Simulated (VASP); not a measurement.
Level of theory: LDA (Ceperley-Alder, Perdew-Zunger), VASP's LDA PAW potentials (set 64) (plane waves; VASP).

VASP input:

### KPOINTS
```
Regular mesh
0
gamma
8 8 6
```

POSCAR:
```
Ge
1
    3.8986776813     0.0000000000     0.0000000000
    0.0000000000     3.8986776813     0.0000000000
    0.0000000000     0.0000000000     5.6947306216
Ge
4
Direct
  0.0000000000   0.0000000000   0.0000000000
  0.5000000000   0.0000000000   0.2500000000
  0.5000000000   0.5000000000   0.5000000000
  0.0000000000   0.5000000000   0.7500000000
```

### INCAR
```
SYSTEM=Ge
PREC=Accurate; ENCUT=500; LREAL=F
LASPH=T
EDIFF=1E-6; NELM=100; ALGO=Normal
LMAXMIX=4
ISMEAR=1; SIGMA=0.1
IBRION=2; NSW=30; ISIF=3
EDIFFG=-0.01
LWAVE=F; LCHARG=F
LATTICE_CONSTRAINTS=.FALSE. .FALSE. .TRUE.
```

POTCAR, in this order: Ge_d (LDA.64 set). Program: vasp_std.

What VASP printed:

File OSZICAR:
```
       N       E                     dE             d eps       ncg     rms          rms(c)
DAV:   1     0.478088754670E+03    0.47809E+03   -0.28541E+04  4497   0.457E+03
DAV:   2     0.591722013940E+02   -0.41892E+03   -0.41227E+03  3960   0.821E+02
DAV:   3    -0.173493107861E+02   -0.76522E+02   -0.75784E+02  4461   0.211E+02
DAV:   4    -0.210549543713E+02   -0.37056E+01   -0.36987E+01  4442   0.562E+01
DAV:   5    -0.211315148581E+02   -0.76560E-01   -0.76559E-01  4599   0.877E+00    0.497E+00
DAV:   6    -0.208725573098E+02    0.25896E+00   -0.12348E-01  4423   0.234E+00    0.285E+00
DAV:   7    -0.207411872665E+02    0.13137E+00   -0.21707E-01  4237   0.257E+00    0.195E-01
DAV:   8    -0.207428649700E+02   -0.16777E-02   -0.14134E-02  4620   0.105E+00    0.875E-02
DAV:   9    -0.207429881950E+02   -0.12323E-03   -0.25638E-04  4872   0.105E-01    0.238E-02
DAV:  10    -0.207429801587E+02    0.80363E-05   -0.18132E-05  4828   0.583E-02    0.136E-02
DAV:  11    -0.207429798489E+02    0.30974E-06   -0.26815E-06  3399   0.181E-02
   1 F= -.20742980E+02 E0= -.20742994E+02  d E =-.207430E+02
       N       E                     dE             d eps       ncg     rms          rms(c)
DAV:   1    -0.207455788201E+02   -0.25987E-02   -0.40863E-02  5094   0.283E+00    0.321E-01
DAV:   2    -0.207438278731E+02    0.17509E-02   -0.47269E-03  4800   0.115E+00    0.176E-01
DAV:   3    -0.207430567138E+02    0.77116E-03   -0.13471E-03  5369   0.577E-01    0.365E-02
DAV:   4    -0.207430384848E+02    0.18229E-04   -0.30043E-04  4489   0.232E-01    0.154E-02
DAV:   5    -0.207430370708E+02    0.14139E-05   -0.11786E-05  5151   0.386E-02    0.617E-03
DAV:   6    -0.207430371151E+02   -0.44301E-07   -0.19211E-06  2764   0.202E-02
   2 F= -.20743037E+02 E0= -.20743034E+02  d E =-.572662E-04
```

### OUTCAR
```
------------------------ aborting loop because EDIFF is reached ----------------------------------------
  FORCE on cell =-STRESS in cart. coord.  units (eV):
  Direction    XX          YY          ZZ          XY          YZ          ZX
  --------------------------------------------------------------------------------------
  Total        1.5627453      1.5627453     -0.0206892      0.0000000      0.0000000      0.0000000
  in kB       28.8748934     28.8748934     -0.3822757      0.0000000      0.0000000      0.0000000
  external PRESSURE =      19.1225037 kB  Pullay stress =       0.0000000 kB
  volume of cell :       86.71
      direct lattice vectors                 reciprocal lattice vectors
     3.898677681  0.000000000  0.000000000     0.256497223  0.000000000  0.000000000
     0.000000000  3.898677681  0.000000000     0.000000000  0.256497223  0.000000000
     0.000000000  0.000000000  5.704843521     0.000000000  0.000000000  0.175289646
 POSITION                                       TOTAL-FORCE (eV/Angst)
 -----------------------------------------------------------------------------------
      0.00000      3.89868      0.00000        -0.000000      0.000000      0.000000
      1.94934      3.89868      1.42621        -0.000000      0.000000     -0.000000
      1.94934      1.94934      2.85242         0.000000      0.000000      0.000000
      3.89868      1.94934      4.27863        -0.000000     -0.000000      0.000000
 -----------------------------------------------------------------------------------
    total drift:                                0.000000      0.000000      0.000000
  FREE ENERGIE OF THE ION-ELECTRON SYSTEM (eV)
  ---------------------------------------------------
  free  energy   TOTEN  =       -20.7430371151 eV

  energy  without entropy=      -20.7430263422  energy(sigma->0) =      -20.74303352

 reached required accuracy - stopping structural energy minimisation
```
(Selected blocks of OUTCAR.)

### CONTCAR
```
Ge
   1.00000000000000
     3.8986776813000001    0.0000000000000000    0.0000000000000000
     0.0000000000000000    3.8986776813000001    0.0000000000000000
     0.0000000000000000    0.0000000000000000    5.7048435210706030
  Ge
     4
Direct
     0.0000000000000000    1.0000000000000000    0.0000000000000000
     0.5000000000000000    1.0000000000000000    0.2500000000000000
     0.5000000000000000    0.5000000000000000    0.5000000000000000
     1.0000000000000000    0.5000000000000000    0.7500000000000000
```

File OUTCAR:
```
 val. band max:        5.2513888336   @ k =   0.0000   0.0000   0.0000

 cond. band min:       5.3351827255   @ k =   0.5000   0.0000   0.5000


 Fermi energy:         5.2815666926

 k-point     1 :       0.0000    0.0000    0.0000
  band No.  band energies     occupation
      1     -19.8942      2.00000
      2     -19.8942      2.00000
      3     -19.8528      2.00000
      4     -19.8528      2.00000
      5     -19.8420      2.00000
      6     -19.8121      2.00000
      7     -19.8061      2.00000
      8     -19.8007      2.00000
      9     -19.8007      2.00000
     10     -19.6809      2.00000
     11     -19.6809      2.00000
     12     -19.6074      2.00000
     13     -19.6074      2.00000
     14     -19.5838      2.00000
     15     -19.5699      2.00000
     16     -19.5699      2.00000
     17     -19.5610      2.00000
     18     -19.5535      2.00000
     19     -19.5053      2.00000
     20     -19.5053      2.00000
     21      -7.9822      2.00000
     22      -4.0519      2.00000
     23      -4.0519      2.00000
     24       2.0974      2.00000
     25       2.0974      2.00000
     26       4.9694      2.00009
     27       5.2514      1.48590
     28       5.2514      1.48590
     29       5.4022     -0.07081
     30       5.9600     -0.00000
     31       5.9600     -0.00000
     32       7.6537      0.00000
     33       7.6540      0.00000

 k-point     2 :       0.1250    0.0000    0.0000
  band No.  band energies     occupation
      1     -19.9011      2.00000
      2     -19.8944      2.00000
      3     -19.8610      2.00000
      4     -19.8509      2.00000
      5     -19.8454      2.00000
      6     -19.8059      2.00000
      7     -19.7997      2.00000
      8     -19.7951      2.00000
      9     -19.7799      2.00000
     10     -19.6842      2.00000
     11     -19.6791      2.00000
     12     -19.6261      2.00000
     13     -19.6078      2.00000
     14     -19.5879      2.00000
     15     -19.5784      2.00000
...
```

The compound is Ge in the diamond structure. This cell is a film held at an in-plane strain of -2 % and -2 %. Symmetry was kept, so distortions that lower it aren't found.
